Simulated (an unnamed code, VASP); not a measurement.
# H104SN2O52: VASP beside the unnamed code, part 2 of 2

Aim: how closely do two programs agree when they are given the same cell, functional and k mesh? Of the first pair: The structure shown is the start of the unnamed-code relaxation below; VASP solves that cell, so the two are compared at the walk's first step.

VASP 6.6.1 and the unnamed code.

So far. Step 3 (VASP: single point, PBE with D3(BJ), start cell, pair 1): The run ends at a pressure of -1.38 GPa, with forces up to 5.4 eV/Å.

### Step 4. Side by side

Known differences besides the potentials themselves: the cutoff is 420 eV in the unnamed code and 520 eV in VASP (PREC = Accurate, projectors in real space). Total energies have different zeros and are not compared.

Forces on 7 of the 159 atoms, those with the largest forces and the largest differences (eV/Å; atoms numbered as in POSCAR):

```csv
atom,"unnamed code x, y, z","VASP x, y, z"
H46,"-1.411, -0.222, 0.686","-1.331, -0.212, 0.661"
H91,"0.165, 0.240, -1.505","0.175, 0.220, -1.424"
O107,"1.413, 1.074, -5.222","1.294, 0.890, -4.645"
O108,"3.811, 2.772, 3.675","3.427, 2.485, 3.324"
O109,"0.398, -3.223, 0.074","0.341, -2.857, 0.035"
O110,"-3.736, 1.143, 1.240","-3.269, 1.025, 1.103"
S159,"-1.099, -1.801, 1.532","-1.040, -1.579, 1.481"
```

The forces differ by 65 meV/Å r.m.s., which is 10.2 % of the r.m.s. force of 0.637 eV/Å (both taken over all components).

### Step 5. The unnamed code: relaxation, PBE with D3(BJ)

This run makes the geometry at which the two programs are then compared. The cell compared in this pair holds 1449.61 Å³, against 1528.45 Å³ for the pair before.

The structure compared here is the end of the unnamed-code relaxation.

This is the run of step 2 again, met here at its other cell.

### Step 6. VASP: single point, PBE with D3(BJ), relaxed cell, pair 2

The same cell, functional, mesh and smearing now go to VASP, with its own data sets.

INCAR reads:

```
SYSTEM = H104SN2O52
PREC = Accurate
ENCUT = 600
EDIFF = 1E-06
NELM = 120
ISMEAR = -1
SIGMA = 0.025
LREAL = Auto
ALGO = Normal
GGA = PE
IVDW = 12
NBANDS = 327
LORBIT = 11
LWAVE = .FALSE.
LCHARG = .FALSE.
ISIF = 2
LASPH = .TRUE.
GGA_COMPAT = .FALSE.
EFERMI = MIDGAP
```

POSCAR reads:

```
H104SN2O52
1.0
   10.9022050000     -0.3132380000      0.0753250000
   -0.3132380000     12.0361280000     -0.1764200000
    0.0753250000     -0.1764200000     11.0584920000
N H O S
2 104 52 1
Direct
    0.7795500000      0.2022400000      0.5596900000
    0.3016400000      0.2778100000      0.8770200000
    0.8557400000      0.2171000000      0.5038700000
    0.8046900000      0.1678400000      0.6400700000
    0.7201300000      0.1427500000      0.5170700000
    0.7380100000      0.2771300000      0.5751800000
    0.3231400000      0.3606700000      0.9048600000
    0.3653400000      0.2500900000      0.8129700000
    0.2152200000      0.2687800000      0.8376900000
    0.3051400000      0.2311200000      0.9547600000
    0.7668400000      0.8135600000      0.0893700000
    0.6994700000      0.8412500000      0.9724500000
    0.6284400000      0.2037200000      0.9420100000
    0.5934600000      0.2614300000      0.8236400000
    0.6429800000      0.4168900000      0.9777500000
    0.6026100000      0.5383100000      0.9578900000
    0.0903100000      0.1310900000      0.7947500000
    0.0061600000      0.2354700000      0.7824500000
    0.8750800000      0.0996100000      0.0889300000
    0.8993700000      0.2250000000      0.1250300000
    0.2892200000      0.6907200000      0.8487200000
    0.2519000000      0.5741600000      0.7734200000
    0.8447200000      0.0408000000      0.8299000000
    0.7111900000      0.0352000000      0.7772400000
    0.9915600000      0.4179700000      0.0956600000
    0.9525000000      0.3380000000      0.9787800000
    0.7416400000      0.9017500000      0.5402600000
    0.8020100000      0.9230400000      0.6645600000
    0.6315500000      0.0015600000      0.3898300000
    0.5641200000      0.9789600000      0.5132300000
[... 123 atom lines left out ...]
    0.3787700000      0.4842800000      0.9708100000
    0.8883100000      0.3191800000      0.8341700000
    0.2699100000      0.6104900000      0.1674600000
    0.1473300000      0.0003100000      0.8473400000
    0.3392600000      0.9394400000      0.3154100000
    0.5153700000      0.9822800000      0.9292000000
```

KPOINTS reads:

```
Automatic mesh
0
Gamma
1 1 1
0 0 0
```

Potentials, in the order of the species: N, H, O and S (PBE family, release 64).

The run is started by

```sh
$ export OMP_NUM_THREADS=4
$ mpirun -np 1 vasp_gam
```

Numbers of over 12 decimals in the logs are rounded to 6 here.

Log:

```text
[... set-up lines as in an earlier step ...]
 entering main loop
       N       E                     dE             d eps       ncg     rms          rms(c)
DAV:   1     0.371891480269E+04    0.37189E+04   -0.25975E+05   670   0.140E+03
DAV:   2    -0.487513423620E+03   -0.42064E+04   -0.40129E+04   805   0.328E+02
DAV:   3    -0.857232169963E+03   -0.36972E+03   -0.36708E+03   820   0.101E+02
DAV:   4    -0.863375663655E+03   -0.61435E+01   -0.61236E+01   820   0.142E+01
[...]
DAV:  18    -0.790249233909E+03    0.30882E-05   -0.75296E-06   764   0.702E-03    0.499E-03
DAV:  19    -0.790249232646E+03    0.12637E-05   -0.18442E-06   564   0.504E-03    0.205E-03
DAV:  20    -0.790249232537E+03    0.10896E-06   -0.98305E-07   604   0.274E-03
   1 F= -.79653769E+03 E0= -.79653769E+03  d E =0.000000E+00
```

From OUTCAR (step 6):

```text
  FREE ENERGIE OF THE ION-ELECTRON SYSTEM (eV)
  ---------------------------------------------------
  free  energy   TOTEN  =      -796.5376879699 eV

  energy  without entropy=     -796.5376879699  energy(sigma->0) =     -796.53768797
```

The run ends at a pressure of -0.19 GPa, with forces up to 0.19 eV/Å.

### Step 7. Comparison

What differs besides the data sets and the points named for the pairs above, as far as they apply: the cutoff is 420 eV in the unnamed code and 600 eV in VASP (PREC = Accurate, projectors in real space). Total energies have different zeros and are not compared.

Compared:

```csv
quantity,unnamed code,VASP,difference
pressure (GPa),-0.01,-0.19,+0.18
gap on the k mesh (eV),4.944,4.974,-0.031
```

Forces on 7 of the 159 atoms, those with the largest forces and the largest differences (eV/Å; atoms numbered as in POSCAR):

```csv
atom,"unnamed code x, y, z","VASP x, y, z"
H44,"0.001, 0.004, -0.002","-0.102, -0.003, 0.038"
H51,"0.001, -0.003, 0.005","-0.087, -0.052, -0.041"
H84,"0.002, 0.004, -0.001","-0.052, 0.078, -0.062"
O107,"-0.007, 0.000, 0.006","-0.054, -0.029, 0.167"
O108,"-0.002, -0.001, -0.001","-0.104, -0.115, -0.115"
O109,"-0.002, 0.000, -0.001","-0.029, 0.153, -0.043"
O110,"-0.004, 0.002, 0.002","0.185, -0.034, -0.022"
```

The forces differ by 50 meV/Å r.m.s., where the r.m.s. force is 0.004 eV/Å in the unnamed code and 0.050 eV/Å in VASP: the atoms lie near their places of rest in the unnamed code, so a percentage would say little (all taken over all components). A gap on the mesh is an upper bound, since the band edges may lie between its points.

### Step 8. Summary of results

```yaml
r_m_s_force_difference_single_point_pbe_with_d3_bj_start_cell_pair_1: 10 % of the r.m.s. force
r_m_s_force_difference_single_point_pbe_with_d3_bj_relaxed_cell_pair_2: 50 meV/Å
```

**Reading.** The r.m.s. force difference is 50 meV/Å (single point, PBE with D3(BJ), relaxed cell, pair 2), beyond the 12 meV/Å picked in this series as the mark of a large difference. What causes the difference of the single point, PBE with D3(BJ), start cell, pair 1 pair stays open here. What causes the difference of the single point, PBE with D3(BJ), relaxed cell, pair 2 pair stays open here. How closely two codes agree says nothing of how well the functional describes the real material.

[Lines on the potential files, build, host, timing and source positions are cut from VASP's logs without a mark.]

[Logs are printed without paths, hosts, clocks, repeated set-up lines and the standing remarks that a program may print on its own settings, such as how far it seeks lower states.]

[Hosts, paths, dates, database ids (printed as entryN), source tags and the programs' standing remarks are cut or masked in the printed files.]

[VASP runs that did not converge can be left out without a line of their own.]
